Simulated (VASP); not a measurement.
Calculation: PBE GGA, VASP's PBE PAW potentials (set 64) (plane waves; VASP 6.6.1).

VASP input:

### POSCAR
```
HgSe
1
   -0.0000000000     3.1352233808     3.1352233808
    3.1352233808     0.0000000000     3.1352233808
    3.1352233808     3.1352233808     0.0000000000
Hg Se
1 1
Direct
  0.0000000000   0.0000000000   0.0000000000
  0.7500000000   0.7500000000   0.7500000000
```

**INCAR**
```
! general
SYSTEM  = HgSe
PREC    = Accurate
ENCUT   = 480   ! plane-wave cut-off (eV)
LREAL   = F   ! projection in real space or not
LASPH   = T

! electronic loop
EDIFF   = 1E-6
NELM    = 100   ! most electronic steps
ALGO    = Normal   ! blocked Davidson
LMAXMIX = 6   ! l cut-off of mixed one-centre charges

! smearing
ISMEAR  = 1   ! Methfessel-Paxton
SIGMA   = 0.1

! functional
GGA     = PE

! ions
IBRION  = 2   ! conjugate gradients
NSW     = 60   ! most ionic steps
ISIF    = 3   ! ions, shape and volume
EDIFFG  = -0.01   ! ionic stop

! output
LWAVE   = F
LCHARG  = F
```

**KPOINTS**
```
K-points
0
G
  9 9 9
```

POTCAR, in this order: Hg Se (PBE.64 set). Program: vasp_std.

Output

File OUTCAR:
```
 ion  position               nearest neighbor table
   1  0.000  0.000  0.000-   2 2.72   2 2.72   2 2.72   2 2.72
   2  0.750  0.750  0.750-   1 2.72   1 2.72   1 2.72   1 2.72
  LATTYP: Found a face centered cubic cell.
 ALAT       =     6.2704467616
 Subroutine PRICEL returns:
 Original cell was already a primitive cell.
 Subroutine GETGRP returns: Found 24 space group operations
The static configuration has the point symmetry T_d .
The dynamic configuration has the point symmetry T_d .
 Subroutine INISYM returns: Found 24 space group operations
 Subroutine IBZKPT returns following result:
 Found     35 irreducible k-points:

 Following reciprocal coordinates:
            Coordinates               Weight
  0.000000  0.000000  0.000000      1.000000
  0.111111  0.000000  0.000000      8.000000
  0.222222  0.000000  0.000000      8.000000
  0.333333  0.000000  0.000000      8.000000
  0.444444  0.000000  0.000000      8.000000
  0.111111  0.111111  0.000000      6.000000
  0.222222  0.111111  0.000000     24.000000
  0.333333  0.111111  0.000000     24.000000
  0.444444  0.111111  0.000000     24.000000
 -0.444444  0.111111  0.000000     24.000000
 -0.333333  0.111111  0.000000     24.000000
 -0.222222  0.111111  0.000000     24.000000
 -0.111111  0.111111  0.000000     12.000000
  0.222222  0.222222  0.000000      6.000000
  0.333333  0.222222  0.000000     24.000000
  0.444444  0.222222  0.000000     24.000000
 -0.444444  0.222222  0.000000     24.000000
 -0.333333  0.222222  0.000000     24.000000
 -0.222222  0.222222  0.000000     12.000000
  0.333333  0.333333  0.000000      6.000000
  0.444444  0.333333  0.000000     24.000000
 -0.444444  0.333333  0.000000     24.000000
 -0.333333  0.333333  0.000000     12.000000
  0.444444  0.444444  0.000000      6.000000
...
```

OSZICAR:
```
       N       E                     dE             d eps       ncg     rms          rms(c)
DAV:   1     0.107753571452E+03    0.10775E+03   -0.81753E+03   918   0.114E+03
DAV:   2     0.350075796210E+00   -0.10740E+03   -0.10253E+03  1030   0.269E+02
DAV:   3    -0.436732633481E+01   -0.47174E+01   -0.46920E+01  1120   0.580E+01
DAV:   4    -0.439361837299E+01   -0.26292E-01   -0.26289E-01   960   0.447E+00
DAV:   5    -0.439377111888E+01   -0.15275E-03   -0.15274E-03  1075   0.323E-01    0.675E+00
DAV:   6    -0.409762088424E+01    0.29615E+00   -0.62828E-01  1327   0.118E+01    0.538E+00
DAV:   7    -0.408954228361E+01    0.80786E-02   -0.11800E-01   955   0.280E+00    0.252E+00
DAV:   8    -0.408889527615E+01    0.64701E-03   -0.13664E-02   985   0.165E+00    0.194E-01
DAV:   9    -0.408874890420E+01    0.14637E-03   -0.20234E-03  1055   0.688E-01    0.705E-02
DAV:  10    -0.408875361959E+01   -0.47154E-05   -0.19344E-04   945   0.198E-01    0.330E-02
DAV:  11    -0.408877126303E+01   -0.17643E-04   -0.55763E-05   940   0.854E-02    0.135E-02
DAV:  12    -0.408876874354E+01    0.25195E-05   -0.12143E-05  1006   0.517E-02    0.525E-03
DAV:  13    -0.408876904338E+01   -0.29984E-06   -0.18096E-06   840   0.923E-03
   1 F= -.40887690E+01 E0= -.40888631E+01  d E =-.408877E+01
```

**OUTCAR**
```
------------------------ aborting loop because EDIFF is reached ----------------------------------------
  FORCE on cell =-STRESS in cart. coord.  units (eV):
  Direction    XX          YY          ZZ          XY          YZ          ZX
  --------------------------------------------------------------------------------------
  Total       -0.0020763     -0.0020763     -0.0020763      0.0000000      0.0000000      0.0000000
  in kB       -0.0539721     -0.0539721     -0.0539721      0.0000000      0.0000000      0.0000000
  external PRESSURE =      -0.0539721 kB  Pullay stress =       0.0000000 kB
  volume of cell :       61.64
      direct lattice vectors                 reciprocal lattice vectors
     0.000000000  3.135223381  3.135223381    -0.159478270  0.159478270  0.159478270
     3.135223381  0.000000000  3.135223381     0.159478270 -0.159478270  0.159478270
     3.135223381  3.135223381  0.000000000     0.159478270  0.159478270 -0.159478270
  FREE ENERGIE OF THE ION-ELECTRON SYSTEM (eV)
  ---------------------------------------------------
  free  energy   TOTEN  =        -4.0887690434 eV

  energy  without entropy=       -4.0890510840  energy(sigma->0) =       -4.08886306

 reached required accuracy - stopping structural energy minimisation
```
(Selected blocks of OUTCAR.)

The compound is HgSe in the zinc blende structure. It was relaxed first, which changed the volume by +10 %. The start is the result of an earlier pass.
